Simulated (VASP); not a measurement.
## Nickel: accuracy against cost in the SCF threshold and smearing

How sensitive are energy and pressure of Nickel to the SCF threshold and smearing? The series runs use r2SCAN. The SCF threshold tried: EDIFF = 0.01; EDIFF = 0.001; EDIFF = 1E-04; EDIFF = 1E-05; EDIFF = 1E-06; EDIFF = 1E-08. The smearing tried: ISMEAR = 0, SIGMA = 0.01; ISMEAR = 0, SIGMA = 0.05; ISMEAR = 0, SIGMA = 0.1; ISMEAR = 0, SIGMA = 0.2; ISMEAR = 0, SIGMA = 0.5; ISMEAR = 1, SIGMA = 0.01; ISMEAR = 1, SIGMA = 0.05; ISMEAR = 1, SIGMA = 0.1; ISMEAR = 1, SIGMA = 0.2; ISMEAR = 1, SIGMA = 0.5; ISMEAR = -5. The start is a cell from a database of measured crystal structures.

Calculated with VASP 6.6.1; r2SCAN, spin-polarised from a ferromagnetic start (one magnetic atom a cell); plane waves and PAW (Ni).

### Step 1. Starting point

The structure is cubic, space group Fm-3m (No. 225). The conventional cell has a = 3.524 Å, b = 3.524 Å, c = 3.524 Å, α = 90.00°, β = 90.00°, γ = 90.00°. Nearest to Ni lie 12 Ni at 2.49 Å.

Structure file:

```xyz
1
Lattice="0.0000 1.7619 1.7619 1.7619 0.0000 1.7619 1.7619 1.7619 0.0000" Properties=species:S:1:pos:R:3 pbc="T T T"
Ni    0.0000    0.0000    0.0000
```

### Step 2. SCF threshold: EDIFF = 0.01

EDIFF stops the electronic loop; forces need it tighter than energies do. r2SCAN adds the kinetic-energy density, costs more than a GGA and is run with LASPH.

File INCAR:

```
SYSTEM = Ni
PREC = Accurate
ENCUT = 400
EDIFF = 0.01
NELM = 100
ISMEAR = -1
SIGMA = 0.05
LREAL = .FALSE.
ALGO = Normal
METAGGA = R2SCAN
LASPH = .TRUE.
NBANDS = 11
ISPIN = 2
MAGMOM = 1
LMAXMIX = 4
LORBIT = 11
LWAVE = .FALSE.
LCHARG = .FALSE.
KPAR = 2
ISIF = 2
```

File POSCAR:

```
Ni
1.0
    0.0000000000      1.7619350000      1.7619350000
    1.7619350000      0.0000000000      1.7619350000
    1.7619350000      1.7619350000      0.0000000000
Ni
1
Direct
    0.0000000000      0.0000000000      0.0000000000
```

File KPOINTS:

```
Automatic mesh
0
Gamma
11 11 11
0 0 0
```

The projector-augmented-wave data sets are Ni (PBE family, release 64).

Started as:

```
mpirun -np 2 vasp_std
```

The log of the run:

```text
[banner, memory and clock lines left out]
running    2 mpi-ranks, on    1 nodes
 distrk:  each k-point on    1 cores,    2 groups
 distr:  one band on    1 cores,    1 groups

 POSCAR found type information on POSCAR Ni
 POSCAR found :  1 types and       1 ions
|                                                                             |
|               ----> ADVICE to this user running VASP <----                  |
|                                                                             |
|     You enforced a specific xc type in the INCAR file but a different       |
|     [... a line on the potential file left out ...]
|     I HOPE YOU KNOW WHAT YOU ARE DOING!                                     |
|                                                                             |

 LDA part: xc-table for (None), standard interpolation
 POSCAR, INCAR and KPOINTS ok, starting setup
 FFT: planning ... GRIDC
 FFT: planning ... GRID_SOFT
 FFT: planning ... GRID
 WAVECAR not read
 entering main loop
       N       E                     dE             d eps       ncg     rms          rms(c)
DAV:   1     0.184463691714E+02    0.18446E+02   -0.39730E+03  2534   0.975E+02
DAV:   2    -0.134798945876E+02   -0.31926E+02   -0.30066E+02  2572   0.160E+02
DAV:   3    -0.142930742679E+02   -0.81318E+00   -0.80729E+00  2803   0.306E+01
DAV:   4    -0.143007516355E+02   -0.76774E-02   -0.76751E-02  2858   0.252E+00
DAV:   5    -0.143008898456E+02   -0.13821E-03   -0.13820E-03  1910   0.340E-01    0.107E+01
DAV:   6    -0.124885111298E+02    0.18124E+01   -0.21499E+01  3004   0.690E+01    0.822E+00
DAV:   7    -0.119273681073E+02    0.56114E+00   -0.45269E+00  2977   0.258E+01    0.218E+00
DAV:   8    -0.119303697508E+02   -0.30016E-02   -0.32003E-02  2570   0.195E+00
   1 F= -.11930370E+02 E0= -.11923054E+02  d E =-.146308E-01  mag=     0.6727
```

Wall time 7.8 s (2 MPI ranks of Intel Xeon Platinum 8488C (Sapphire Rapids), shared host); peak memory 0.22 GiB; 14 s of CPU time.

The logs omit lines about the potential files and the build; timing stands in the text.

From OUTCAR (step 2):

```text
ion  position               nearest neighbor table
   1  0.000  0.000  0.000-

  LATTYP: Found a face centered cubic cell.
 ALAT       =     3.5238700000

 Subroutine GETGRP returns: Found 48 space group operations
 (whereof 48 operations were pure point group operations)

The static configuration has the point symmetry O_h .

 Found     56 irreducible k-points:

   k-points           NKPTS =     56   k-points in BZ     NKDIM =     56   number of bands    NBANDS=     11

   dimension x,y,z NGX =    16 NGY =   16 NGZ =   16
   dimension x,y,z NGXF=    32 NGYF=   32 NGZF=   32

   ENCUT  =  400.0 eV  29.40 Ry    5.42 a.u.   4.06  4.06  4.06*2*pi/ulx,y,z

   NELECT =      10.0000    total number of electrons

 k-points in reciprocal lattice and weights: Automatic mesh
   0.00000000  0.00000000  0.00000000       0.001
   0.09090909  0.00000000  0.00000000       0.006
   0.18181818  0.00000000  0.00000000       0.006
   0.27272727  0.00000000  0.00000000       0.006
   0.36363636  0.00000000  0.00000000       0.006
   0.45454545  0.00000000  0.00000000       0.006
   0.09090909  0.09090909  0.00000000       0.005
   0.18181818  0.09090909  0.00000000       0.018
   0.27272727  0.09090909  0.00000000       0.018
[...]
-0.36363636  0.45454545  0.18181818       0.018
  -0.27272727  0.45454545  0.18181818       0.018

 average (electrostatic) potential at core
       1 -87.3272

 E-fermi :   9.3013

 spin component 1
 k-point     1 :       0.0000    0.0000    0.0000
  band No.  band energies     occupation
    ...
      2       6.4730      1.00000
      3       6.4730      1.00000
      4       6.4730      1.00000
      5       7.7693      1.00000
      6       7.7693      1.00000
      7      33.7515      0.00000
      8      37.8057      0.00000
      9      37.8057      0.00000
     10      37.8078      0.00000
     11      40.4879      0.00000

 k-point     2 :       0.0909    0.0000    0.0000
  band No.  band energies     occupation
    ...
      2       6.3936      1.00000
      3       6.5427      1.00000
      4       6.5427      1.00000
      5       7.7414      1.00000
      6       7.7414      1.00000
      7      32.2370      0.00000
      8      35.2285      0.00000
      9      37.0378      0.00000
     10      37.0392      0.00000
     11      41.6203      0.00000

 k-point     3 :       0.1818    0.0000    0.0000
  band No.  band energies     occupation
    ...
      2       6.2225      1.00000
      3       6.6824      1.00000
      4       6.6824      1.00000
      5       7.7216      1.00000
      6       7.7217      1.00000
      7      27.6113      0.00000
      8      34.4149      0.00000
      9      36.0059      0.00000
     10      36.0069      0.00000
     11      42.0222      0.00000

 k-point     4 :       0.2727    0.0000    0.0000
  band No.  band energies     occupation
    ...
      2       6.2014      1.00000
      3       6.7232      1.00000
      4       6.7233      1.00000
      5       7.8599      1.00000
      6       7.8601      1.00000
      7      22.8589      0.00000
      8      33.6063      0.00000
      9      35.2805      0.00000
     10      35.2811      0.00000
     11      40.6469      0.00000

 k-point     5 :       0.3636    0.0000    0.0000
  band No.  band energies     occupation
    ...
      2       6.6420      1.00000
      3       6.6421      1.00000
      4       6.9247      1.00000
      5       8.1293      1.00000
      6       8.1295      1.00000
      7      18.6041      0.00000
      8      32.7624      0.00000
      9      34.8912      0.00000
     10      34.8913      0.00000
     11      38.7403      0.00000

 k-point     6 :       0.4545    0.0000    0.0000
  band No.  band energies     occupation
    ...
      2       6.5653      1.00000
      3       6.5654      1.00000
      4       8.3292      1.00000
      5       8.3294      1.00000
      6       8.4830      1.00000
      7      15.4511      0.00000
      8      32.2493      0.00000
      9      34.7669      0.00000
     10      34.7674      0.00000
     11      37.6379      0.00000

  Total       -1.0060082     -1.0060082     -1.0060082      0.0000000      0.0000000     -0.0000000
  in kB     -147.3372168   -147.3372168   -147.3372168      0.0000000      0.0000000     -0.0000000
  external PRESSURE =    -147.3372168 kB  Pullay stress =       0.0000000 kB

  energy-cutoff  :      400.00
  volume of cell :       10.94
      direct lattice vectors                 reciprocal lattice vectors
     0.000000000  1.761935000  1.761935000    -0.283778914  0.283778914  0.283778914
     1.761935000  0.000000000  1.761935000     0.283778914 -0.283778914  0.283778914
     1.761935000  1.761935000  0.000000000     0.283778914  0.283778914 -0.283778914

 POSITION                                       TOTAL-FORCE (eV/Angst)
 -----------------------------------------------------------------------------------
      0.00000      0.00000      0.00000        -0.000000      0.000000      0.000000
 -----------------------------------------------------------------------------------
    total drift:                                0.000000      0.000000     -0.000000

  FREE ENERGIE OF THE ION-ELECTRON SYSTEM (eV)
  ---------------------------------------------------
  free  energy   TOTEN  =       -11.9303697508 eV

  energy  without entropy=      -11.9157389436  energy(sigma->0) =      -11.92305435

 total charge
# of ion       s       p       d       tot
------------------------------------------
    1        0.513   0.518   8.299   9.330

 magnetization (x)
# of ion       s       p       d       tot
------------------------------------------
    1       -0.011  -0.040   0.749   0.698

[... 6 further parts left out ...]
```

The cell holds one magnetic atom, so no antiferromagnetic order fits into it. The k-mesh is coarse for a metal. SCAN-type functionals tend to overstate the moments of itinerant magnets. The PAW data sets were made with PBE, which is usual practice but a small mismatch for other functionals.

Numbers from this step:

| Property | Result |
| --- | --- |
| SCF cycles | 8 |
| electrons | 10 |
| bands | 11 |
| irreducible k-points | 56 |
| symmetry operations | 48 |
| free energy (TOTEN) | -11.93 eV |
| energy at zero smearing | -11.92 eV |
| Fermi energy | 9.301 eV |
| pressure | -14.73 GPa |
| moment of the cell, from the last line of the log | 0.6727 μB |
| metallic | yes |

Spin moment in the PAW sphere by atom:

```
atom  spin moment in the PAW sphere (μB)
 Ni1                               0.698
```

The series starts at -11.9231 eV an atom and -14.73 GPa, after 8 cycles in 7.8 s.

### Step 3. SCF threshold: EDIFF = 0.001

INCAR, as its differences from that of step 2:

```diff
@@ -3,3 +3,3 @@
 ENCUT = 400
-EDIFF = 0.01
+EDIFF = 0.001
 NELM = 100
```

POSCAR is that of step 2.

KPOINTS is that of step 2.

Started as:

```
mpirun -np 2 vasp_std
```

The log of the run:

```text
[banner, memory and clock lines left out]
running    2 mpi-ranks, on    1 nodes
[...]
[... a notice as in an earlier step ...]

 LDA part: xc-table for (None), standard interpolation
 POSCAR, INCAR and KPOINTS ok, starting setup
[...]
entering main loop
       N       E                     dE             d eps       ncg     rms          rms(c)
[... 3 cycles as in an earlier step ...]
DAV:   4    -0.143007519380E+02   -0.76777E-02   -0.76754E-02  2874   0.252E+00
DAV:   5    -0.143009096750E+02   -0.15774E-03   -0.15773E-03  2526   0.339E-01    0.107E+01
DAV:   6    -0.124881543985E+02    0.18128E+01   -0.21488E+01  3004   0.690E+01    0.821E+00
DAV:   7    -0.119273992670E+02    0.56076E+00   -0.45255E+00  2974   0.258E+01    0.218E+00
DAV:   8    -0.119303717361E+02   -0.29725E-02   -0.31809E-02  2626   0.194E+00    0.119E+00
DAV:   9    -0.119290307732E+02    0.13410E-02   -0.27045E-03  2407   0.513E-01    0.477E-01
DAV:  10    -0.119289208763E+02    0.10990E-03   -0.76588E-03  2631   0.100E+00
   1 F= -.11928921E+02 E0= -.11921897E+02  d E =-.140479E-01  mag=     0.7317
```

The job ended after 16 s (2 MPI ranks; peak memory 0.22 GiB).

From OUTCAR (step 3):

```text
  Total       -0.9842735     -0.9842735     -0.9842735      0.0000000      0.0000000      0.0000000
  in kB     -144.1540116   -144.1540116   -144.1540116      0.0000000      0.0000000      0.0000000
  external PRESSURE =    -144.1540116 kB  Pullay stress =       0.0000000 kB

 POSITION                                       TOTAL-FORCE (eV/Angst)
 -----------------------------------------------------------------------------------
      0.00000      0.00000      0.00000         0.000000     -0.000000     -0.000000
 -----------------------------------------------------------------------------------
    total drift:                                0.000000      0.000000     -0.000000

  FREE ENERGIE OF THE ION-ELECTRON SYSTEM (eV)
  ---------------------------------------------------
  free  energy   TOTEN  =       -11.9289208763 eV

  energy  without entropy=      -11.9148729409  energy(sigma->0) =      -11.92189691

 magnetization (x)
# of ion       s       p       d       tot
------------------------------------------
    1       -0.010  -0.041   0.795   0.744

[... 2 parts as in an earlier step ...]

[... 1 further part left out ...]
[key lines of the parts left out:]
E-fermi :   9.2514
```

Against the run before the energy moves by +1.16 meV an atom and the pressure by +0.32 GPa, after 10 cycles in 16 s.

### Step 4. SCF threshold: EDIFF = 1E-04

INCAR, as its differences from that of step 3:

```diff
@@ -3,3 +3,3 @@
 ENCUT = 400
-EDIFF = 0.001
+EDIFF = 1E-04
 NELM = 100
```

POSCAR is that of step 3.

KPOINTS is that of step 3.

Started as:

```
mpirun -np 2 vasp_std
```

The log of the run:

```text
[... set-up lines as in an earlier step ...]
 entering main loop
       N       E                     dE             d eps       ncg     rms          rms(c)
[... 4 cycles as in an earlier step ...]
DAV:   5    -0.143009110997E+02   -0.15916E-03   -0.15916E-03  2777   0.339E-01    0.107E+01
DAV:   6    -0.124881164038E+02    0.18128E+01   -0.21487E+01  3004   0.690E+01    0.821E+00
DAV:   7    -0.119274002782E+02    0.56072E+00   -0.45253E+00  2974   0.258E+01    0.218E+00
DAV:   8    -0.119303714871E+02   -0.29712E-02   -0.31811E-02  2626   0.194E+00    0.119E+00
DAV:   9    -0.119290382986E+02    0.13332E-02   -0.27805E-03  3135   0.513E-01    0.477E-01
DAV:  10    -0.119289103280E+02    0.12797E-03   -0.77138E-03  2908   0.103E+00    0.102E-01
DAV:  11    -0.119291357310E+02   -0.22540E-03   -0.76737E-04  2798   0.342E-01    0.685E-02
DAV:  12    -0.119291791967E+02   -0.43466E-04   -0.41378E-05  1337   0.743E-02
   1 F= -.11929179E+02 E0= -.11922394E+02  d E =-.135711E-01  mag=     0.7563
```

Run time: 16 s. Hardware: 2 MPI ranks; peak memory 0.22 GiB.

OUTCAR, selected parts (step 4):

```text
  Total       -0.5099677     -0.5099677     -0.5099677      0.0000000     -0.0000000     -0.0000000
  in kB      -74.6884844    -74.6884844    -74.6884844      0.0000000     -0.0000000     -0.0000000
  external PRESSURE =     -74.6884844 kB  Pullay stress =       0.0000000 kB

 POSITION                                       TOTAL-FORCE (eV/Angst)
 -----------------------------------------------------------------------------------
      0.00000      0.00000      0.00000         0.000000      0.000000     -0.000000
 -----------------------------------------------------------------------------------
    total drift:                                0.000000      0.000000     -0.000000

  FREE ENERGIE OF THE ION-ELECTRON SYSTEM (eV)
  ---------------------------------------------------
  free  energy   TOTEN  =       -11.9291791967 eV

  energy  without entropy=      -11.9156081432  energy(sigma->0) =      -11.92239367

 magnetization (x)
# of ion       s       p       d       tot
------------------------------------------
    1       -0.010  -0.041   0.815   0.764

[... 2 parts as in an earlier step ...]

[... 1 further part left out ...]
[key lines of the parts left out:]
E-fermi :   9.2427
```

Against the run before the energy moves by -0.50 meV an atom and the pressure by +6.95 GPa, after 12 cycles in 16 s.

### Step 5. SCF threshold: EDIFF = 1E-05

INCAR, as its differences from that of step 4:

```diff
@@ -3,3 +3,3 @@
 ENCUT = 400
-EDIFF = 1E-04
+EDIFF = 1E-05
 NELM = 100
```

POSCAR is that of step 4.

KPOINTS is that of step 4.

Started as:

```
mpirun -np 2 vasp_std
```

The log of the run:

```text
[... set-up lines as in an earlier step ...]
 entering main loop
       N       E                     dE             d eps       ncg     rms          rms(c)
[... 4 cycles as in an earlier step ...]
DAV:   5    -0.143009111070E+02   -0.15917E-03   -0.15916E-03  2825   0.339E-01    0.107E+01
DAV:   6    -0.124881183369E+02    0.18128E+01   -0.21487E+01  3004   0.690E+01    0.821E+00
DAV:   7    -0.119274002246E+02    0.56072E+00   -0.45253E+00  2974   0.258E+01    0.218E+00
DAV:   8    -0.119303714907E+02   -0.29713E-02   -0.31811E-02  2626   0.194E+00    0.119E+00
[...]
DAV:  12    -0.119291791186E+02   -0.43221E-04   -0.39971E-05  1762   0.738E-02    0.544E-02
DAV:  13    -0.119292837249E+02   -0.10461E-03   -0.62518E-04  2799   0.285E-01    0.217E-02
DAV:  14    -0.119292765042E+02    0.72207E-05   -0.30215E-05  1792   0.663E-02
   1 F= -.11929277E+02 E0= -.11922683E+02  d E =-.131862E-01  mag=     0.7517
```

It took 22 s on 2 MPI ranks; peak memory 0.23 GiB; 41 s of CPU time.

Parts of OUTCAR (step 5):

```text
  Total       -0.5297345     -0.5297345     -0.5297345     -0.0000000      0.0000000      0.0000000
  in kB      -77.5834719    -77.5834719    -77.5834719     -0.0000000      0.0000000      0.0000000
  external PRESSURE =     -77.5834719 kB  Pullay stress =       0.0000000 kB

 POSITION                                       TOTAL-FORCE (eV/Angst)
 -----------------------------------------------------------------------------------
      0.00000      0.00000      0.00000         0.000000     -0.000000      0.000000
 -----------------------------------------------------------------------------------
    total drift:                                0.000000      0.000000      0.000000

  FREE ENERGIE OF THE ION-ELECTRON SYSTEM (eV)
  ---------------------------------------------------
  free  energy   TOTEN  =       -11.9292765042 eV

  energy  without entropy=      -11.9160903307  energy(sigma->0) =      -11.92268342

 magnetization (x)
# of ion       s       p       d       tot
------------------------------------------
    1       -0.010  -0.041   0.828   0.777

[... 2 parts as in an earlier step ...]

[... 1 further part left out ...]
[key lines of the parts left out:]
E-fermi :   9.2513
```

Against the run before the energy moves by -0.29 meV an atom and the pressure by -0.29 GPa, after 14 cycles in 22 s.

### Step 6. SCF threshold: EDIFF = 1E-06

INCAR, as its differences from that of step 5:

```diff
@@ -3,3 +3,3 @@
 ENCUT = 400
-EDIFF = 1E-05
+EDIFF = 1E-06
 NELM = 100
```

POSCAR is that of step 5.

KPOINTS is that of step 5.

Started as:

```
mpirun -np 2 vasp_std
```

The log of the run:

```text
[... set-up lines as in an earlier step ...]
 entering main loop
       N       E                     dE             d eps       ncg     rms          rms(c)
[... 11 cycles as in an earlier step ...]
DAV:  12    -0.119291792727E+02   -0.43375E-04   -0.41515E-05  3085   0.738E-02    0.544E-02
DAV:  13    -0.119292825437E+02   -0.10327E-03   -0.62929E-04  2809   0.289E-01    0.218E-02
DAV:  14    -0.119292761410E+02    0.64026E-05   -0.35144E-05  2752   0.685E-02    0.743E-03
DAV:  15    -0.119292696765E+02    0.64646E-05   -0.12354E-05  2828   0.376E-02    0.830E-03
DAV:  16    -0.119292787994E+02   -0.91229E-05   -0.76089E-06  2185   0.314E-02    0.145E-03
DAV:  17    -0.119292778030E+02    0.99637E-06   -0.56462E-08  1292   0.295E-03
   1 F= -.11929278E+02 E0= -.11922678E+02  d E =-.131998E-01  mag=     0.7535
```

Elapsed: 17 s, on 2 MPI ranks; peak memory 0.23 GiB.

From OUTCAR (step 6):

```text
  Total       -0.5307928     -0.5307928     -0.5307928      0.0000000      0.0000000      0.0000000
  in kB      -77.7384625    -77.7384625    -77.7384625      0.0000000      0.0000000      0.0000000
  external PRESSURE =     -77.7384625 kB  Pullay stress =       0.0000000 kB

  FREE ENERGIE OF THE ION-ELECTRON SYSTEM (eV)
  ---------------------------------------------------
  free  energy   TOTEN  =       -11.9292778030 eV

  energy  without entropy=      -11.9160780230  energy(sigma->0) =      -11.92267791

[... 4 parts as in an earlier step ...]

[... 1 further part left out ...]
[key lines of the parts left out:]
E-fermi :   9.2517
```

Against the run before the energy moves by +0.01 meV an atom and the pressure by -0.02 GPa, after 17 cycles in 17 s.

(Continued in part 2 of 3.)

[Lines on the potential files, build, host, timing and source positions are cut from VASP's logs without a mark.]

[Logs are printed without paths, hosts, clocks, repeated set-up lines and the standing remarks that a program may print on its own settings, such as how far it seeks lower states.]

[Hosts, paths, dates, database ids (printed as entryN), source tags and the programs' standing remarks are cut or masked in the printed files.]

[A measured line is paired with the nearest computed mode of its activity, which favours agreement.]

[In band tables of VASP the shares of atoms and orbitals are scaled to a sum of 1 inside the atoms' spheres.]
